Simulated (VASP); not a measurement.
All values below come from vdW-DF2, VASP's PBE PAW potentials (set 64) (plane waves; VASP 6.6.1).

Input for VASP

POSCAR:
```
NbN
1.0
  0.0000000000   2.2592986343   2.2592986343
  2.2592986343   0.0000000000   2.2592986343
  2.2592986343   2.2592986343   0.0000000000
Nb N
1 1
Cartesian
  0.0000000000   0.0000000000   0.0000000000
  2.2592986343   2.2592986343   2.2592986343
```

**INCAR**
```
SYSTEM  =  NbN
PREC  =  Accurate; ENCUT  =  520; LREAL  =  .False.
LASPH  =  .True.
EDIFF  =  1E-6; NELM  =  100; ALGO  =  Normal
LMAXMIX  =  4
ISMEAR  =  1; SIGMA  =  0.1
GGA  =  ML; LUSE_VDW  =  .True.; AGGAC  =  0.0
ZAB_VDW  =  -1.8867
IBRION  =  2; NSW  =  60; ISIF  =  3
EDIFFG  =  -0.01
LWAVE  =  .False.; LCHARG  =  .False.
```

File KPOINTS:
```
Automatic mesh
0
Gamma
13 13 13
0 0 0
```

POTCAR, in this order: Nb_sv N (PBE.64 set). Program: vasp_std.

Problem. What will the output report for the number of irreducible k-points (NKPTS), largest plane-wave count, number of space-group operations, FFT grid (NGX, NGY, NGZ)?

Solution. 
| Item | Value |
|---|---|
| number of irreducible k-points (NKPTS) | 84 |
| largest plane-wave count | 632 |
| number of space-group operations | 48 |
| FFT grid (NGX, NGY, NGZ) | 24 × 24 × 24 |

The compound is NbN in the rock salt structure, the cubic δ form, which competes with hexagonal ones. It was relaxed first, which changed the volume by +9 %. The start is the result of an earlier pass. VASP warned that the highest band is occupied, so more bands are needed.
